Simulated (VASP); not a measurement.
Computed with PBEsol GGA, VASP's PBE PAW potentials (set 64) (plane waves; VASP).

VASP input:

### KPOINTS
```
Automatic mesh
0
G
9 9 9
```

INCAR:
```
! general
SYSTEM   =  MoSe2
PREC     =  Accurate
ENCUT    =  400   ! plane-wave cut-off (eV)
LREAL    =  F
LASPH    =  T   ! aspherical one-centre terms

! electronic loop
EDIFF    =  1E-7
NELM     =  100   ! most electronic steps
ALGO     =  Normal   ! blocked Davidson
LMAXMIX  =  4   ! l cut-off of mixed one-centre charges

! smearing
ISMEAR   =  -5

! functional
GGA      =  PS

! ions
ISIF     =  2

! output
LWAVE    =  F
LCHARG   =  T
LORBIT   =  11
NEDOS    =  601   ! DOS grid

! other
LEFG     =  T
```

POSCAR:
```
MoSe2
1.0
  1.6360358410   0.9445658659   6.5250202694
 -1.6360358410   0.9445658659   6.5250202694
  0.0000000000  -1.8891317317   6.5250202694
Mo Se
1 2
Cart
 -0.0000000000   0.0000000001  13.0528490008
  0.0000000000   0.0000000000   8.1916508392
 -0.0000000000   0.0000000000   4.8621715080
```

POTCAR, in this order: Mo_sv Se (PBE.64 set). Program: vasp_std.

Q: What will the output report for the number of irreducible k-points (NKPTS), number of bands (NBANDS), largest plane-wave count, number of space-group operations, FFT grid (NGX, NGY, NGZ)?

A: 
```yaml
number of irreducible k-points (NKPTS): 85
number of bands (NBANDS): 17
largest_plane_wave_count: 1119
number_of_space_group_operations: 6
FFT grid (NGX, NGY, NGZ): 48 × 48 × 48
```

The structure comes from a computed database's MoSe2 entry (R3m); how it stands against other phases isn't given here. It was relaxed first, which changed the volume by -8 %.
